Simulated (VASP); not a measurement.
All values below come from PBE GGA, VASP's PBE PAW potentials (set 64) (plane waves; VASP 6.6.1).

VASP input:

**KPOINTS**
```
k-points along high-symmetry lines
10
Line-mode
Reciprocal
  0.000000   0.000000   0.000000 ! GAMMA
  0.000000   0.000000   0.500000 ! X

  0.000000   0.000000   0.500000 ! X
  0.250000   0.250000   0.250000 ! P

  0.250000   0.250000   0.250000 ! P
  0.000000   0.500000   0.000000 ! N

  0.000000   0.500000   0.000000 ! N
  0.000000   0.000000   0.000000 ! GAMMA

  0.000000   0.000000   0.000000 ! GAMMA
  0.500000   0.500000  -0.500000 ! M

  0.500000   0.500000  -0.500000 ! M
  0.271812   0.728188  -0.271812 ! S

 -0.271812   0.271812   0.271812 ! S_0
  0.000000   0.000000   0.000000 ! GAMMA

  0.000000   0.000000   0.500000 ! X
 -0.043624   0.043624   0.500000 ! R

  0.500000   0.500000  -0.043624 ! G
  0.500000   0.500000  -0.500000 ! M
```

### INCAR
```
ALGO=Normal
EDIFF=1E-6
ENCUT=400
GGA=PE
ICHARG=11
ISMEAR=0
LASPH=.True.
LCHARG=.False.
LMAXMIX=4
LREAL=.False.
LWAVE=.False.
NELM=100
PREC=Accurate
SIGMA=0.05
SYSTEM=NbAs
```

**POSCAR**
```
NbAs
1
   -1.7364083707     1.7364083707     5.8711974754
    1.7364083707    -1.7364083707     5.8711974754
    1.7364083707     1.7364083707    -5.8711974754
Nb As
2 2
Direct
  0.7489261798   0.7489261798   0.0000000000
  0.4989261798   0.9989261798   0.5000000000
  0.1670738202   0.1670738202   0.0000000000
  0.9170738202   0.4170738202   0.5000000000
```

POTCAR, in this order: Nb_sv As (PBE.64 set). Program: vasp_std. Read from the step before: CHGCAR.

Output

OUTCAR:
```
 ion  position               nearest neighbor table
   1  0.749  0.749  0.000-   4 2.63   4 2.63   3 2.64   3 2.64   3 2.64   3 2.64
   2  0.499  0.999  0.500-   3 2.63   3 2.63   4 2.64   4 2.64   4 2.64   4 2.64
   3  0.167  0.167  0.000-   2 2.63   2 2.63   1 2.64   1 2.64   1 2.64   1 2.64
   4  0.917  0.417  0.500-   1 2.63   1 2.63   2 2.64   2 2.64   2 2.64   2 2.64
  LATTYP: Found a body centered tetragonal cell.
 ALAT       =     3.4728167414
 C/A-ratio  =     3.3812308063
 Subroutine PRICEL returns:
 Original cell was already a primitive cell.
 Subroutine GETGRP returns: Found  8 space group operations
The static configuration has the point symmetry C_2v.
 The point group associated with its full space group is C_4v.
The dynamic configuration has the point symmetry C_2v.
 Subroutine INISYM returns: Found  8 space group operations
   k-points           NKPTS =     90   k-points in BZ     NKDIM =     90   number of bands    NBANDS=     22
   number of dos      NEDOS =    301   number of ions     NIONS =      4
   total plane-waves  NPLWV =  74088
   dimension x,y,z NGX =    42 NGY =   42 NGZ =   42
   dimension x,y,z NGXF=    84 NGYF=   84 NGZF=   84
   ions per type =               2   2
   PREC   = accura    normal or accurate (medium, high low for compatibility)
   ISTART =      0    job   : 0-new  1-cont  2-samecut
   ICHARG =     11    charge: 1-file 2-atom 10-const
   ISPIN  =      1    spin polarized calculation?
   LNONCOLLINEAR =      F non collinear calculations
   LSORBIT =      F    spin-orbit coupling
   INIWAV =      1    electr: 0-lowe 1-rand  2-diag
   ENCUT  =  400.0 eV  29.40 Ry    5.42 a.u.  10.38 10.38 10.38*2*pi/ulx,y,z
   NELM   =    100;   NELMIN=  2; NELMDL= -5     # of ELM steps
   EDIFF  = 0.1E-05   stopping-criterion for ELM
   LREAL  =      F    real-space projection
   NLSPLINE    = F    spline interpolate recip. space projectors
   LMAXMIX     =    4 max onsite mixed and CHGCAR
   VOSKOWN=      0    Vosko Wilk Nusair interpolation
   EDIFFG = 0.1E-04   stopping-criterion for IOM
   NSW    =      0    number of steps for IOM
   NBLOCK =      1;   KBLOCK =      1    inner block; outer block
   IBRION =     -1    ionic relax: 0-MD 1-quasi-New 2-CG
   NFREE  =      0    steps in history (QN), initial steepest desc. (CG)
   ISIF   =      2    stress and relaxation
   ISYM   =      2    0-nonsym 1-usesym 2-fastsym
   TEIN   =    0.0    initial temperature
   TEBEG  =    0.0;   TEEND  =   0.0 temperature during run
   SMASS  =  -3.00    Nose mass-parameter (am)
   PSTRESS=    0.0 pullay stress
   NELECT =      36.0000    total number of electrons
   EFERMI =   0.00;   METHOD = LEGACY
   ISMEAR =     0;   SIGMA  =   0.05  broadening in eV -4-tet -1-fermi 0-gaus
   IALGO  =     38    algorithm
   LDIAG  =      T    sub-space diagonalisation (order eigenvalues)
   IMIX   =      4    mixing-type and parameters
     AMIX     =   0.40;   BMIX     =  1.00
     AMIX_MAG =   1.60;   BMIX_MAG =  1.00
     AMIN     =   0.10
   GGA     = PE    functional components
   VOSKOWN =     0    Vosko Wilk Nusair interpolation
   LHFCALC =     F    Hartree Fock is set to
   LHFONE  =     F    Hartree Fock one center treatment
   AEXX    =    0.0000 exact exchange contribution
   IVDW    =     0    specifies the selected vdW correction
   LEPSILON=     F    determine dielectric tensor
   LRPA    =     F    only Hartree local field effects (RPA)
  energy-cutoff  :      400.00
  volume of cell :       70.81
      direct lattice vectors                 reciprocal lattice vectors
    -1.736408371  1.736408371  5.871197475     0.000000000  0.287950697  0.085161503
     1.736408371 -1.736408371  5.871197475     0.287950697  0.000000000  0.085161503
     1.736408371  1.736408371 -5.871197475     0.287950697  0.287950697  0.000000000
 k-point     1 :   0.0000 0.0000 0.0000  plane waves:    1267
 k-point     2 :   0.0000 0.0000 0.0556  plane waves:    1276
 k-point     3 :   0.0000 0.0000 0.1111  plane waves:    1286
 k-point     4 :   0.0000 0.0000 0.1667  plane waves:    1290
 k-point     5 :   0.0000 0.0000 0.2222  plane waves:    1288
 k-point     6 :   0.0000 0.0000 0.2778  plane waves:    1282
...
```

File OSZICAR:
```
       N       E                     dE             d eps       ncg     rms          rms(c)
DAV:   1     0.301179654291E+03    0.30118E+03   -0.17385E+04  4080   0.132E+03
DAV:   2    -0.522997352051E+01   -0.30641E+03   -0.30144E+03  4868   0.486E+02
DAV:   3    -0.302013367343E+02   -0.24971E+02   -0.24666E+02  7136   0.992E+01
DAV:   4    -0.317704046403E+02   -0.15691E+01   -0.15625E+01  6000   0.232E+01
DAV:   5    -0.318360140844E+02   -0.65609E-01   -0.65566E-01  6530   0.434E+00
DAV:   6    -0.318381601782E+02   -0.21461E-02   -0.21452E-02  5922   0.688E-01
DAV:   7    -0.318382969425E+02   -0.13676E-03   -0.13674E-03  6476   0.136E-01
DAV:   8    -0.318383085622E+02   -0.11620E-04   -0.11618E-04  5672   0.278E-02
DAV:   9    -0.318383095571E+02   -0.99489E-06   -0.99490E-06  3702   0.729E-03
   1 F= -.31838310E+02 E0= -.31837793E+02  d E =-.103392E-02
```

### OUTCAR
```
 val. band max:        9.4095375878   @ k =  -0.2416   0.2416   0.2416

 cond. band min:       9.4594265458   @ k =   0.3986   0.6014  -0.3986



 k-point     1 :       0.0000    0.0000    0.0000
  band No.  band energies     occupation
      1     -45.7389      2.00000
      2     -45.7127      2.00000
      3     -21.9348      2.00000
      4     -21.8465      2.00000
      5     -21.8465      2.00000
      6     -21.6999      2.00000
      7     -21.6999      2.00000
      8     -21.6452      2.00000
      9      -3.6959      2.00000
     10      -1.4942      2.00000
     11       3.3364      2.00000
     12       6.6567      2.00000
     13       7.2453      2.00000
     14       7.2453      2.00000
     15       7.4199      2.00000
     16       7.7816      2.00000
     17       8.0642      2.00000
     18       8.0642      2.00000
     19      10.1017      0.00000
     20      10.6582      0.00000
     21      11.8181      0.00000
     22      12.3379      0.00000

 k-point     2 :       0.0000    0.0000    0.0556
  band No.  band energies     occupation
      1     -45.7380      2.00000
      2     -45.7123      2.00000
      3     -21.9320      2.00000
      4     -21.8524      2.00000
      5     -21.8506      2.00000
      6     -21.7059      2.00000
      7     -21.7043      2.00000
      8     -21.6450      2.00000
      9      -3.6215      2.00000
     10      -1.4695      2.00000
     11       3.3825      2.00000
     12       6.4788      2.00000
     13       7.1697      2.00000
     14       7.2904      2.00000
     15       7.3425      2.00000
     16       7.6325      2.00000
     17       8.0764      2.00000
     18       8.1795      2.00000
     19       9.9888      0.00000
     20      10.5266      0.00000
     21      11.7775      0.00000
     22      12.2365      0.00000

 k-point     3 :       0.0000    0.0000    0.1111
  band No.  band energies     occupation
      1     -45.7355      2.00000
      2     -45.7110      2.00000
...
```

The density is held fixed in this step, so its total energy and stress have no physical meaning. The band edges in the log are only the highest filled and lowest empty levels among the k-points on this path, not a gap: NbAs is a semimetal. Spin–orbit coupling was left out.

The structure is the NbAs type (I4_1md), the compound's own known phase. It was relaxed first.
